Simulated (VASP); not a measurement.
These are PBEsol GGA, VASP's PBE PAW potentials (set 64) (plane waves; VASP 6.6.1) values and carry that method's errors.

VASP ran on this input.

**POSCAR**
```
TaSe2
1
    3.4223119586     0.0000000000     0.0000000000
   -1.7111559793     2.9638092340     0.0000000000
    0.0000000000     0.0000000000    13.0241348317
Ta Se
2 4
Direct
  0.3333330000   0.6666670000   0.2500000000
  0.6666670000   0.3333330000   0.7500000000
  0.3333330000   0.6666670000   0.8781650551
  0.6666670000   0.3333330000   0.1218349449
  0.6666670000   0.3333330000   0.3781650551
  0.3333330000   0.6666670000   0.6218349449
```

INCAR:
```
LWAVE = .FALSE.
SIGMA = 0.05
ENCUT = 400
ALGO = Normal   ! blocked Davidson
LCHARG = .FALSE.
SYSTEM = TaSe2
PREC = Accurate
LASPH = .TRUE.   ! aspherical one-centre terms
ICHARG = 11
ISMEAR = 0   ! Gaussian
LREAL = .FALSE.   ! projection in real space or not
LORBIT = 11   ! lm-projected
NELM = 100
LMAXMIX = 6
EDIFF = 1E-7   ! SCF stop (eV)
GGA = PS   ! PBEsol
```

**KPOINTS**
```
k-points along high-symmetry lines
10
Line-mode
Reciprocal
  0.000000   0.000000   0.000000 ! GAMMA
  0.500000   0.000000   0.000000 ! M

  0.500000   0.000000   0.000000 ! M
  0.333333   0.333333   0.000000 ! K

  0.333333   0.333333   0.000000 ! K
  0.000000   0.000000   0.000000 ! GAMMA

  0.000000   0.000000   0.000000 ! GAMMA
  0.000000   0.000000   0.500000 ! A

  0.000000   0.000000   0.500000 ! A
  0.500000   0.000000   0.500000 ! L

  0.500000   0.000000   0.500000 ! L
  0.333333   0.333333   0.500000 ! H

  0.333333   0.333333   0.500000 ! H
  0.000000   0.000000   0.500000 ! A

  0.500000   0.000000   0.500000 ! L
  0.500000   0.000000   0.000000 ! M

  0.333333   0.333333   0.500000 ! H
  0.333333   0.333333   0.000000 ! K
```

POTCAR, in this order: Ta_pv Se (PBE.64 set). Program: vasp_std. Read from the step before: CHGCAR.

Output of the run:

**OSZICAR**
```
       N       E                     dE             d eps       ncg     rms          rms(c)
DAV:   1     0.298373615856E+03    0.29837E+03   -0.20546E+04  5476   0.128E+03
DAV:   2    -0.247419804140E+02   -0.32312E+03   -0.31588E+03  5959   0.316E+02
DAV:   3    -0.440858970364E+02   -0.19344E+02   -0.18874E+02  6126   0.689E+01
DAV:   4    -0.445397521516E+02   -0.45386E+00   -0.45059E+00  6096   0.105E+01
DAV:   5    -0.445525041273E+02   -0.12752E-01   -0.12726E-01  6410   0.148E+00
DAV:   6    -0.445528149183E+02   -0.31079E-03   -0.31055E-03  6333   0.234E-01
DAV:   7    -0.445528247815E+02   -0.98631E-05   -0.98573E-05  6479   0.339E-02
DAV:   8    -0.445528251337E+02   -0.35219E-06   -0.35240E-06  5949   0.524E-03
DAV:   9    -0.445528251528E+02   -0.19162E-07   -0.19095E-07  4483   0.948E-04
   1 F= -.44552825E+02 E0= -.44550481E+02  d E =-.468894E-02
```

### OUTCAR
```
 val. band max:        4.1610054176   @ k =   0.0000   0.0000   0.0000

 cond. band min:       4.1655545429   @ k =   0.0556   0.0000   0.0000



 k-point     1 :       0.0000    0.0000    0.0000
  band No.  band energies     occupation
      1     -30.6162      2.00000
      2     -30.6162      2.00000
      3     -30.5368      2.00000
      4     -30.5368      2.00000
      5     -30.5368      2.00000
      6     -30.5367      2.00000
      7     -10.4066      2.00000
      8     -10.1757      2.00000
      9      -9.2375      2.00000
     10      -8.8530      2.00000
     11      -2.2458      2.00000
     12      -1.1651      2.00000
     13       1.1998      2.00000
     14       1.9401      2.00000
     15       1.9401      2.00000
     16       1.9657      2.00000
     17       1.9657      2.00000
     18       3.0201      2.00000
     19       3.0201      2.00000
     20       3.0958      2.00000
     21       3.0958      2.00000
     22       3.6203      2.00000
     23       4.1610      1.01945
     24       5.0913      0.00000
     25       7.1713      0.00000
     26       7.1863      0.00000
     27       7.2364      0.00000

 k-point     2 :       0.0556    0.0000    0.0000
  band No.  band energies     occupation
      1     -30.6148      2.00000
      2     -30.6148      2.00000
      3     -30.5437      2.00000
      4     -30.5437      2.00000
      5     -30.5384      2.00000
      6     -30.5384      2.00000
      7     -10.3653      2.00000
      8     -10.1349      2.00000
      9      -9.2174      2.00000
     10      -8.8374      2.00000
     11      -2.1908      2.00000
     12      -1.1119      2.00000
     13       1.1577      2.00000
     14       1.7806      2.00000
     15       1.8110      2.00000
     16       1.9749      2.00000
     17       2.0047      2.00000
     18       2.8176      2.00000
     19       2.9393      2.00000
     20       3.0185      2.00000
     21       3.0554      2.00000
     22       3.6774      2.00000
...
```

The density is held fixed in this step, so its total energy and stress have no physical meaning. Without a dispersion term in the relaxation, distances and binding between the weakly bound layers, chains or molecules are unreliable, and so is what depends on them. Unless said otherwise, spin-orbit coupling is left out, though it shifts the bands of the heavy elements here.

The structure comes from a computed database's TaSe2 entry (P6_3/mmc); how it stands against other phases isn't given here. It was relaxed first, which changed the volume by -6 %.
